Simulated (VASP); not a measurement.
Level of theory: vdW-DF-cx, VASP's PBE PAW potentials (set 64) (plane waves; VASP).

VASP input:

**INCAR**
```
# general
SYSTEM  =Li2S
PREC    =Accurate
ENCUT   =520
LREAL   =.FALSE.
LASPH   =.TRUE.

# electronic loop
EDIFF   =1E-6
NELM    =100
ALGO    =Normal

# smearing
ISMEAR  =0
SIGMA   =0.05

# functional
GGA     =CX
LUSE_VDW=.TRUE.
AGGAC   =0.0

# ions
IBRION  =2
NSW     =60
ISIF    =3
EDIFFG  =-0.02

# output
LWAVE   =.FALSE.
LCHARG  =.FALSE.
```

File POSCAR:
```
Li2S
1.0
  0.0000000000   2.8512961901   2.8512961901
  2.8512961901   0.0000000000   2.8512961901
  2.8512961901   2.8512961901   0.0000000000
Li S
2 1
direct
  0.2500000000   0.2500000000   0.2500000000
  0.7500000000   0.7500000000   0.7500000000
  0.0000000000   0.0000000000   0.0000000000
```

**KPOINTS**
```
Automatic mesh
0
Gamma
6 6 6
0 0 0
```

POTCAR, in this order: Li_sv S (PBE.64 set). Program: vasp_std.

The run wrote:

OSZICAR:
```
       N       E                     dE             d eps       ncg     rms          rms(c)
DAV:   1     0.453910777286E+02    0.45391E+02   -0.56458E+03   320   0.117E+03
DAV:   2    -0.277072761338E+01   -0.48162E+02   -0.45326E+02   396   0.204E+02
DAV:   3    -0.891837827612E+01   -0.61477E+01   -0.61323E+01   572   0.581E+01
DAV:   4    -0.911532047338E+01   -0.19694E+00   -0.19679E+00   500   0.126E+01
DAV:   5    -0.912039954237E+01   -0.50791E-02   -0.50785E-02   492   0.159E+00    0.390E+00
DAV:   6    -0.881600274323E+01    0.30440E+00   -0.67782E-01   344   0.377E+00    0.295E+00
DAV:   7    -0.879828604060E+01    0.17717E-01   -0.18753E-01   460   0.228E+00    0.182E+00
DAV:   8    -0.880753667898E+01   -0.92506E-02   -0.35217E-02   394   0.135E+00    0.641E-01
DAV:   9    -0.880669838577E+01    0.83829E-03   -0.28014E-03   416   0.323E-01    0.236E-01
DAV:  10    -0.880717490678E+01   -0.47652E-03   -0.11124E-03   348   0.220E-01    0.119E-01
DAV:  11    -0.880718448469E+01   -0.95779E-05   -0.37061E-05   452   0.601E-02    0.360E-02
DAV:  12    -0.880719164910E+01   -0.71644E-05   -0.99744E-06   360   0.256E-02    0.380E-03
DAV:  13    -0.880719150197E+01    0.14713E-06   -0.12334E-06   370   0.892E-03
   1 F= -.88071915E+01 E0= -.88071915E+01  d E =-.880719E+01
```

OUTCAR:
```
------------------------ aborting loop because EDIFF is reached ----------------------------------------
  FORCE on cell =-STRESS in cart. coord.  units (eV):
  Direction    XX          YY          ZZ          XY          YZ          ZX
  --------------------------------------------------------------------------------------
  Total        0.0052204      0.0052204      0.0052204      0.0000000      0.0000000     -0.0000000
  in kB        0.1804090      0.1804090      0.1804090      0.0000000      0.0000000     -0.0000000
  external PRESSURE =       0.1804090 kB  Pullay stress =       0.0000000 kB
  volume of cell :       46.36
      direct lattice vectors                 reciprocal lattice vectors
     0.000000000  2.851296190  2.851296190    -0.175358843  0.175358843  0.175358843
     2.851296190  0.000000000  2.851296190     0.175358843 -0.175358843  0.175358843
     2.851296190  2.851296190  0.000000000     0.175358843  0.175358843 -0.175358843
 POSITION                                       TOTAL-FORCE (eV/Angst)
 -----------------------------------------------------------------------------------
      1.42565      1.42565      1.42565         0.000000      0.000000      0.000000
      4.27694      4.27694      4.27694        -0.000000     -0.000000     -0.000000
      0.00000      0.00000      0.00000        -0.000000      0.000000      0.000000
 -----------------------------------------------------------------------------------
    total drift:                                0.000000     -0.000000      0.000000
  FREE ENERGIE OF THE ION-ELECTRON SYSTEM (eV)
  ---------------------------------------------------
  free  energy   TOTEN  =        -8.8071915020 eV

  energy  without entropy=       -8.8071915020  energy(sigma->0) =       -8.80719150

 reached required accuracy - stopping structural energy minimisation
```
(Selected blocks of OUTCAR.)

The compound is Li2S in the antifluorite structure. It was relaxed first. The start is the result of an earlier pass.
